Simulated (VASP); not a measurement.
Consider the following.

```
Ge
1.0
    0.00000     2.88558     2.88558
    2.88558     0.00000     2.88558
    2.88558     2.88558     0.00000
Ge
2
Direct
  0.98787   0.01213   0.02946
  0.25000   0.25000   0.25000
```

Computed with PBE GGA, VASP's PBE PAW potentials (set 64) (plane waves; VASP). Numerical set-up: 400 eV cut-off, 6×6×6 Γ-centred mesh, Gaussian smearing of 0.050 eV, potentials Ge_d.

Task: The ions, cell shape and volume are relaxed. Give the cell that the relaxation ends in.

Result: 
```
Ge
1.0
   -0.00016     2.88177     2.88262
    2.87713     0.00132     2.88127
    2.87149     2.87461     0.00733
Ge
2
Direct
  0.99355   0.00597   0.01568
  0.24432   0.25616   0.26378
```
Space group Fd-3m (227), at a tolerance of 0.03 Å.

Task: How do energy and volume change from the first to the last step?

Result: The energy (σ→0) changes by -40.6 meV/atom and the volume by -0.9 %, in 17 ionic steps.

The compound is Ge in the diamond structure. In the starting cell atoms are displaced from their ideal sites. This run relaxes it. Symmetry was kept, so distortions that lower it aren't found. The k-mesh is coarse (spacing up to 0.32 per Å, 2π included), so the numbers may not be converged in it.
